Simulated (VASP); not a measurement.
A cell of Yb (fcc) near equilibrium:

```
CELL_PARAMETERS angstrom
      0.00000     2.69180     2.69180
      2.69180     0.00000     2.69180
      2.69180     2.69180     0.00000
ATOMIC_POSITIONS crystal
  Yb 0.00000 0.00000 0.00000
```

These are r2SCAN meta-GGA, VASP's PBE PAW potentials (set 64) (plane waves; VASP 6.6.1) values and carry that method's errors.

The 4f electrons are frozen in the core of the lanthanide potential, as a full shell (divalent Yb), so the 4f bands and their part in bonding are missing.

| run | ΔE (meV/atom) | σxx | σyy | σzz | largest shear component, with its sign (GPa) | largest force (eV/Å) |
|---|---|---|---|---|---|---|
| as it is | 0.0 | -0.06 | -0.06 | -0.06 | 0.00 | 0.000 |
| after one change | 1.2 | -0.34 | -0.34 | -0.39 | 0.00 | 0.000 |
Stress is in GPa, positive when the cell is compressed.

Problem. What was changed between the two runs?
A) uniaxial strain of -2.0 % along y
B) uniaxial strain of -2.0 % along z
C) uniaxial strain of +2.0 % along z
D) isotropic strain of +4.0 %

Solution. C, uniaxial strain of +2.0 % along z

The crystal is elemental Yb in the fcc structure.
